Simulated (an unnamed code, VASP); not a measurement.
## One calculation of InRu2, two programs

```
In Ru
1.0
     0.00000    2.89153    2.89153
     2.89153    0.00000    2.89153
     2.89153    2.89153    0.00000
In Ru
1 2
Direct
  0.00000 0.00000 0.00000
  0.75000 0.75000 0.75000
  0.50000 0.50000 0.50000
```

Change from the starting cell: species swapped into the Cu2Se type (F-43m, No. 216).

Alike in both runs: task relaxation of cell and atoms; functional PBE; k mesh 6 × 6 × 6; occupations gaussian, width 0.1 eV; no spin polarisation.

|  | VASP | unnamed code |
| --- | --- | --- |
| version | VASP 6.6.1 | unnamed code |
| potentials or method | VASP PAW PBE potentials, release 64 (In_d, Ru_pv) | scalar-relativistic, plane waves, PAW |
| plane-wave cutoff (eV) | 600 | 420 |
| valence electrons in the cell | 41 | 45 |

The unnamed code gave:

* gap on the k mesh at the Fermi level, each at its own relaxed structure (eV): none
* relaxed volume (Å³/atom): 18.59
* relaxed cell length with the largest relative difference (Å): 4.289
* energy change over the relaxation (meV/atom): -214

Task: Which values does VASP return?

Result: gap on the k mesh at the Fermi level, each at its own relaxed structure (eV): none; relaxed volume (Å³/atom): 18.61; relaxed cell length with the largest relative difference (Å): 4.290; energy change over the relaxation (meV/atom): -216.

A gap of «none» marks a metal or a gap that the smearing closes. The two sets of potentials don't hold the same shells in valence.

Caveats: the volume moved by over 15 % (VASP).

How long it took:

|  | VASP | unnamed code |
| --- | --- | --- |
| wall time | not given | 7.8 s |
| run on | 1 core | 1 thread |
| processor | Intel Xeon Platinum 8259CL (Skylake/Cascade Lake) | Arm Neoverse V1 |
| launch command | `mpirun -np 1 vasp_std > vasp.out` | `dft run input.yaml --threads 1 --pin off --max-ram 2560MiB --backend cpu --events-out ev --progress --plain --runs-dir out` |

Each run was timed once on a shared host, so it is rough. The unnamed code's time covers its whole relaxation, of 3 steps. The unnamed code was a development build. These times show the scale of the cost.
